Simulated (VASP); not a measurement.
A 63-atom supercell of C (diamond) holds Si on the C site with a neighbouring C vacancy in charge state +1. Its atoms are relaxed twice with PBE, with the total moment held at 1 and at 3 μB, and the energies are then taken at these fixed geometries. Energies computed with HSE06 screened hybrid, VASP's PBE PAW potentials (set 64) (plane waves; VASP 6.6.1). Settings: PREC = Normal, LREAL = Auto, ISYM = 0, NELECT = 251.0, EDIFF = 1E-5, 400 eV cut-off, 1×1×1 Γ-centred mesh, Gaussian smearing of 0.050 eV, potentials C Si.

The cell is charged, with a uniform compensating background. The supercell is sampled at Γ alone, which is coarse: total energies, pressure and levels can be off, energies of defects by several tenths of an eV.

**Question.** Which spin state lies lower, and by how much?

**Answer.** The state with 1 μB lies lower, by 1.20 eV.

The cell is a supercell with a defect, built from C (diamond). The cell's shape and the atoms' positions come from PBE relaxations.
